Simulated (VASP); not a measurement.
```
CELL_PARAMETERS angstrom
      0.00000     2.78283     2.78283
      2.78283     0.00000     2.78283
      2.78283     2.78283     0.00000
ATOMIC_POSITIONS crystal
  Zr 0.00000 0.00000 0.00000
  O  0.25000 0.25000 0.25000
```

Computed with PBEsol GGA, VASP's PBE PAW potentials (set 64) (plane waves; VASP). Run with 520 eV cut-off, 10×10×10 Γ-centred mesh, first-order Methfessel-Paxton smearing of 0.10 eV, potentials Zr_sv O.

Energy and stress use the plane-wave basis of the starting cell.

**Question.** The ions, cell shape and volume are relaxed. What does this cell relax into?

**Answer.** 
```
CELL_PARAMETERS angstrom
      0.00000     2.47352     2.47352
      2.47352     0.00000     2.47352
      2.47352     2.47352     0.00000
ATOMIC_POSITIONS crystal
  Zr 0.00000 0.00000 0.00000
  O  0.25000 0.25000 0.25000
```
Space group F-43m (216), at a tolerance of 0.03 Å.

**Question.** How do energy and volume change from the first to the last step?

**Answer.** The energy (σ→0) changes by -776.6 meV/atom and the volume by -29.8 %, in 7 ionic steps.

The structure was generated: ZrO was put into the zinc blende type (F-43m), which need not be its known phase. This run relaxes it. Symmetry was kept, so distortions that lower it aren't found.
